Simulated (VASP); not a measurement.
# HfSc2O3 (P6/mmm) in VASP: single point with PBE

Aim: the single point of HfSc2O3 with PBE.

All numbers are computed with VASP 6.6.1; they aren't measurements. Logs are shortened: lines on timing, memory, paths and dates and some standing lists are left out, and cuts for length are marked.

## 1. The cell of the first run

The structure is hexagonal, space group P6/mmm (No. 191). Conventional cell: a = 5.637 Å, b = 5.637 Å, c = 2.897 Å, α = 90.00°, β = 90.00°, γ = 120.00°. Hf (site symmetry 6/mmm) has 2 Hf at 2.90 Å and 12 O at 3.17 Å and 6 Sc at 3.25 Å within 3.8 Å. Sc (site symmetry -6m2) has 6 O at 2.18 Å and 2 Sc at 2.90 Å within 2.9 Å. Within 2.9 Å of O (site symmetry mmm) lie 4 Sc at 2.18 Å and 6 O at 2.82 to 2.90 Å.

The cell was generated, and may not be a known phase.

## 2. Single point, PBE, collinear spin

File INCAR:

```
PREC     = Accurate       # precision mode
ENCUT    = 600            # plane-wave cutoff, eV
EDIFF    = 1E-6           # SCF threshold, eV
ISMEAR   = 0              # smearing method
SIGMA    = 0.1            # smearing width, eV
LREAL    = False          # projectors in reciprocal space
LASPH    = True           # aspherical terms in the spheres
NELM     = 200            # most SCF steps
ALGO     = Normal         # electronic algorithm
ISIF     = 2              # what is computed and relaxed
LWAVE    = False          # write WAVECAR
LCHARG   = True           # write CHGCAR
ISPIN    = 2              # spin polarisation
MAGMOM   = 0 1 1 0 0 0    # initial moments
LORBIT   = 11             # projections on sites
LMAXMIX  = 4              # l up to which the mixer works
GGA      = PE             # functional
LELF     = True           # ELF
LVHAR    = True         
NBANDS   = 38             # bands
GGA_COMPAT= False
```

File KPOINTS:

```
Automatic mesh
0
Gamma
  6 6 6
```

File POSCAR:

```
HfSc2O3
1.0
    5.6374710011      0.0000000000      0.0000000000
   -2.8187355006      4.8821931001      0.0000000000
    0.0000000000      0.0000000000      2.8968055558
Hf Sc O
1 2 3
Direct
    0.0000000000      0.0000000000      0.5000000000
    0.6666666667      0.3333333333      0.5000000000
    0.3333333333      0.6666666667      0.5000000000
    0.5000000000      0.0000000000      0.0000000000
    0.0000000000      0.5000000000      0.0000000000
    0.5000000000      0.5000000000      0.0000000000
```

Potentials or basis: VASP PAW PBE potentials, release 64 (Hf_pv, Sc_sv, O).

Launch:

```
cat potpaw_PBE.64/Hf_pv/POTCAR potpaw_PBE.64/Sc_sv/POTCAR potpaw_PBE.64/O/POTCAR > POTCAR
mpirun -np 1 vasp_std > vasp.out
```

OUTCAR:

```text
PREC = Accurate
   ENCUT = 600
   EDIFF = 1E-6
   ISMEAR = 0
   LREAL = False
   LASPH = True
   NELM = 200
   ISIF = 2
   ISPIN = 2
   LORBIT = 11
   GGA = PE

 ion  position               nearest neighbor table
   1  0.000  0.000  0.500-   2 3.25   3 3.25   2 3.25   3 3.25   2 3.25   3 3.25
   2  0.667  0.333  0.500-   5 2.18   5 2.18   4 2.18   4 2.18   6 2.18   6 2.18   3 3.25   1 3.25
                             3 3.25   1 3.25   1 3.25   3 3.25
   3  0.333  0.667  0.500-   5 2.18   5 2.18   4 2.18   4 2.18   6 2.18   6 2.18   2 3.25   1 3.25
                             2 3.25   1 3.25   1 3.25   2 3.25
   4  0.500  0.000  0.000-   2 2.18   3 2.18   2 2.18   3 2.18
   5  0.000  0.500  0.000-   2 2.18   3 2.18   2 2.18   3 2.18
   6  0.500  0.500  0.000-   2 2.18   3 2.18   2 2.18   3 2.18

  LATTYP: Found a hexagonal cell.
 ALAT       =     5.6374710011
 C/A-ratio  =     0.5138484181

  Lattice vectors:

 A1 = (   5.6374710011,   0.0000000000,   0.0000000000)
 A2 = (  -2.8187355006,   4.8821931001,   0.0000000000)
 A3 = (   0.0000000000,   0.0000000000,   2.8968055558)

Analysis of symmetry for initial positions (statically):
=====================================================================
 Subroutine PRICEL returns:
 Original cell was already a primitive cell.

 Routine SETGRP: Setting up the symmetry group for a
 hexagonal supercell.

 Subroutine GETGRP returns: Found 24 space group operations
 (whereof 24 operations were pure point group operations)
 out of a pool of 24 trial point group operations.

The static configuration has the point symmetry D_6h.

Analysis of symmetry for dynamics (positions and initial velocities):
=====================================================================
 Subroutine PRICEL returns:
 Original cell was already a primitive cell.

 Routine SETGRP: Setting up the symmetry group for a
 hexagonal supercell.

 Subroutine GETGRP returns: Found 24 space group operations
 (whereof 24 operations were pure point group operations)
 out of a pool of 24 trial point group operations.

The dynamic configuration has the point symmetry D_6h.

Analysis of structural, dynamic, and magnetic symmetry:
=====================================================================
 Subroutine PRICEL returns:
 Original cell was already a primitive cell.

 Routine SETGRP: Setting up the symmetry group for a
 hexagonal supercell.

 Subroutine GETGRP returns: Found 24 space group operations
 (whereof 24 operations were pure point group operations)
 out of a pool of 24 trial point group operations.

The overall configuration has the point symmetry D_6h.

 Subroutine INISYM returns: Found 24 space group operations
 (whereof 24 operations are pure point group operations),
 and found     1 'primitive' translations

----------------------------------------------------------------------------------------

                                     Primitive cell

  volume of cell :      79.7294

  direct lattice vectors                    reciprocal lattice vectors
     5.637471001  0.000000000  0.000000000     0.177384504  0.102412991  0.000000000
    -2.818735501  4.882193100  0.000000000     0.000000000  0.204825983  0.000000000
     0.000000000  0.000000000  2.896805556     0.000000000  0.000000000  0.345207844

  length of vectors
     5.637471001  5.637471001  2.896805556     0.204825983  0.204825983  0.345207844

  position of ions in fractional coordinates (direct lattice)
     0.000000000  0.000000000  0.500000000
     0.666666667  0.333333333  0.500000000
     0.333333333  0.666666667  0.500000000
     0.500000000  0.000000000  0.000000000
     0.000000000  0.500000000  0.000000000
     0.500000000  0.500000000  0.000000000

  ion indices of the primitive-cell ions
   primitive index   ion index
                 1           1
                 2           2
                 3           3
                 4           4
                 5           5
                 6           6

----------------------------------------------------------------------------------------

 KPOINTS: Automatic mesh

Automatic generation of k-mesh.
 Grid dimensions read from file:
 generate k-points for:    6    6    6

 Generating k-lattice:

  Cartesian coordinates                     Fractional coordinates (reciprocal lattice)
     0.029564084  0.017068832  0.000000000     0.166666667 -0.000000000  0.000000000
     0.000000000  0.034137664  0.000000000     0.000000000  0.166666667  0.000000000
     0.000000000  0.000000000  0.057534641     0.000000000  0.000000000  0.166666667

  Length of vectors
     0.034137664  0.034137664  0.057534641

  Shift w.r.t. Gamma in fractional coordinates (k-lattice)
     0.000000000  0.000000000  0.000000000

 Subroutine IBZKPT returns following result:
 ===========================================

 Found     28 irreducible k-points:

 Following reciprocal coordinates:
            Coordinates               Weight
  0.000000  0.000000  0.000000      1.000000
  0.166667  0.000000  0.000000      6.000000
  0.333333 -0.000000  0.000000      6.000000
  0.500000  0.000000  0.000000      3.000000
  0.166667  0.166667  0.000000      6.000000
  0.333333  0.166667  0.000000     12.000000
[... 16 lines left out ...]
  0.166667  0.000000  0.500000      6.000000
  0.333333 -0.000000  0.500000      6.000000
 [... further k-points ...]
   k-points           NKPTS =     28   k-points in BZ     NKDIM =     28   number of bands    NBANDS=     38
   number of dos      NEDOS =    301   number of ions     NIONS =      6
   total plane-waves  NPLWV =  55296
   dimension x,y,z NGX =    48 NGY =   48 NGZ =   24
   dimension x,y,z NGXF=    96 NGYF=   96 NGZF=   48
   ions per type =               1   2   3
   NGX,Y,Z   is equivalent  to a cutoff of  14.15, 14.15, 13.77 a.u.
   NGXF,Y,Z  is equivalent  to a cutoff of  28.31, 28.31, 27.55 a.u.
 SYSTEM =  unknown system
   PREC   = accura    normal or accurate (medium, high low for compatibility)
   ISTART =      0    job   : 0-new  1-cont  2-samecut
   ICHARG =      2    charge: 1-file 2-atom 10-const
   ISPIN  =      2    spin polarized calculation?
   LNONCOLLINEAR =      F non collinear calculations
   LSORBIT =      F    spin-orbit coupling
   LASPH  =      T    aspherical Exc in radial PAW
   ENCUT  =  600.0 eV  44.10 Ry    6.64 a.u.  11.26 11.26  5.79*2*pi/ulx,y,z
   NELM   =    200;   NELMIN=  2; NELMDL= -5     # of ELM steps
   EDIFF  = 0.1E-05   stopping-criterion for ELM
   LREAL  =      F    real-space projection
   EDIFFG = 0.1E-04   stopping-criterion for IOM
   NSW    =      0    number of steps for IOM
   IBRION =     -1    ionic relax: 0-MD 1-quasi-New 2-CG
   NFREE  =      0    steps in history (QN), initial steepest desc. (CG)
   ISIF   =      2    stress and relaxation
   ISYM   =      2    0-nonsym 1-usesym 2-fastsym
   POTIM  = 0.5000    time-step for ionic-motion
   TEBEG  =    0.0;   TEEND  =   0.0 temperature during run
   PSTRESS=    0.0 pullay stress
   NELECT =      50.0000    total number of electrons
   NUPDOWN=      -1.0000    fix difference up-down
   EMIN   =  10.00;   EMAX   =-10.00  energy-range for DOS
   EFERMI =   0.00;   METHOD = LEGACY
   ISMEAR =     0;   SIGMA  =   0.10  broadening in eV -4-tet -1-fermi 0-gaus
   EFERMI_NEDOS =   21; number of points for ismear=-14 and -15
   IALGO  =     38    algorithm
   IMIX   =      4    mixing-type and parameters
     AMIX     =   0.40;   BMIX     =  1.00
     AMIX_MAG =   1.60;   BMIX_MAG =  1.00
  volume/ion in A,a.u.               =      13.29        89.67
  Fermi-wavevector in a.u.,A,eV,Ry     =   1.401281  2.648037 26.716250  1.963589
  Thomas-Fermi vector in A             =   2.524158
   LORBIT       =     11    0 simple, 1 ext, 2 COOP (PROOUT), +10 PAW based schemes
   GGA     = PE    functional components
   LHFCALC =     F    Hartree Fock is set to
   AEXX    =    0.0000 exact exchange contribution
   IVDW    =     0    specifies the selected vdW correction
   LEPSILON=     F    determine dielectric tensor
   LRPA    =     F    only Hartree local field effects (RPA)
 spin polarized calculation
 Gauss-broadening in eV      SIGMA  =   0.10
  energy-cutoff  :      600.00
  volume of cell :       79.73
 maximum number of plane-waves:      2687
 NGX is ok and might be reduce to    48
   NGX = 23   NGY = 23   NGZ = 11

 number of electron      50.0000007 magnetization      -0.0336328

 number of electron      50.0000007 magnetization       0.0184189

 Free energy of the ion-electron system (eV)
  ---------------------------------------------------
  ext. energy  EPLUGINS =         0.00000000
  ---------------------------------------------------
  free energy    TOTEN  =       -49.83711810 eV

  energy without entropy =      -49.81495239  energy(sigma->0) =      -49.82603525

 E-fermi :   6.0261     XC(G=0): -11.3470

 val. band max:        5.9753921296   @ k =   0.3333   0.1667   0.3333
 cond. band min:       6.0381019014   @ k =   0.1667   0.1667   0.1667
 fundamental gap:      0.0627097718
 Fermi energy:         6.0261046095

 spin component 1

 k-point     1 :       0.0000    0.0000    0.0000
  band No.  band energies     occupation
      1     -43.9412      1.00000
      2     -43.8989      1.00000
      3     -25.8712      1.00000
      4     -25.8712      1.00000
      5     -24.9088      1.00000
      6     -22.8790      1.00000
[... 29 lines left out ...]
     36      10.0988      0.00000
     37      10.0988      0.00000
[... 918 lines left out ...]
     36      10.2923      0.00000
     37      10.5828      0.00000

 [... further k-points ...]

 spin component 2

 k-point     1 :       0.0000    0.0000    0.0000
  band No.  band energies     occupation
      1     -43.9406      1.00000
      2     -43.8982      1.00000
      3     -25.8642      1.00000
      4     -25.8642      1.00000
      5     -24.9042      1.00000
      6     -22.8784      1.00000
[... 29 lines left out ...]
     36      10.1069      0.00000
     37      10.1069      0.00000
[... 918 lines left out ...]
     36      10.2947      0.00000
     37      10.5859      0.00000

 [... further k-points ...]

 [bands above 37 left out]

------------------------ aborting loop because EDIFF is reached ----------------------------------------

  FORCE on cell =-STRESS in cart. coord.  units (eV):
  Direction    XX          YY          ZZ          XY          YZ          ZX
  --------------------------------------------------------------------------------------
  -------------------------------------------------------------------------------------
  Total        0.0025019      0.0025019      0.2336885     -0.0000000     -0.0000000     -0.0000000
  in kB        0.0502763      0.0502763      4.6960141     -0.0000000     -0.0000000     -0.0000000
  external PRESSURE =       1.5988555 kB  Pullay stress =       0.0000000 kB

 VOLUME and BASIS-vectors are now :
 -----------------------------------------------------------------------------
  energy-cutoff  :      600.00
  volume of cell :       79.73
      direct lattice vectors                 reciprocal lattice vectors
     5.637471001  0.000000000  0.000000000     0.177384504  0.102412991  0.000000000
    -2.818735501  4.882193100  0.000000000     0.000000000  0.204825983  0.000000000
     0.000000000  0.000000000  2.896805556     0.000000000  0.000000000  0.345207844

 POSITION                                       TOTAL-FORCE (eV/Angst)
 -----------------------------------------------------------------------------------
      0.00000      0.00000      1.44840        -0.000000      0.000000      0.000000
      2.81874      1.62740      1.44840        -0.000000      0.000000      0.000000
     -0.00000      3.25480      1.44840         0.000000     -0.000000     -0.000000
      2.81874      0.00000      0.00000        -0.000000      0.000000      0.000000
     -1.40937      2.44110      0.00000        -0.000000      0.000000      0.000000
      1.40937      2.44110      0.00000        -0.000000      0.000000      0.000000
 -----------------------------------------------------------------------------------
    total drift:                               -0.000000      0.000000      0.000000

  FREE ENERGIE OF THE ION-ELECTRON SYSTEM (eV)
  ---------------------------------------------------
  free  energy   TOTEN  =       -49.8371181045 eV

  energy  without entropy=      -49.8149523896  energy(sigma->0) =      -49.82603525

 total charge

# of ion       s       p       d       tot
------------------------------------------
    1        0.478   6.115   1.516   8.109
    2        2.194   6.213   1.141   9.548
    3        2.194   6.213   1.141   9.548
    4        1.568   3.424   0.000   4.992
    5        1.568   3.424   0.000   4.992
    6        1.568   3.424   0.000   4.992
--------------------------------------------------
tot          9.571  28.813   3.798  42.182

 magnetization (x)

# of ion       s       p       d       tot
------------------------------------------
    1        0.000   0.001   0.010   0.011
    2        0.000   0.000   0.001   0.001
    3        0.000   0.000   0.001   0.001
    4        0.000  -0.000   0.000   0.000
    5        0.000  -0.000   0.000   0.000
    6        0.000  -0.000   0.000   0.000
--------------------------------------------------
tot          0.001   0.000   0.012   0.013
```

It took 7.4 min on 1 thread of Oxide Virtual Turin-like, shared host; peak memory 0.34 GiB.

Results:

| Property | Result |
| --- | --- |
| Free energy | -49.8371 eV |
| Pressure | 0.2 GPa |
| Band gap on the k mesh | zero (filled and empty bands overlap) |
| Net moment | 0.02 μB per cell |
| Valence electrons inside the program's atomic spheres | Hf 8.11; Sc 9.55; O 4.99 |

Stress tensor (GPa, compression positive):
```
0.01 0.00 0.00
0.00 0.01 0.00
0.00 0.00 0.47
```

Caveat: the k points lie up to 0.36 Å⁻¹ apart, too coarse for converged energies and pressures of a metal; spin-orbit coupling is left out, which moves the levels of the heavy elements.

The gap in the log of VASP goes by the Fermi energy; the results here count the filled bands.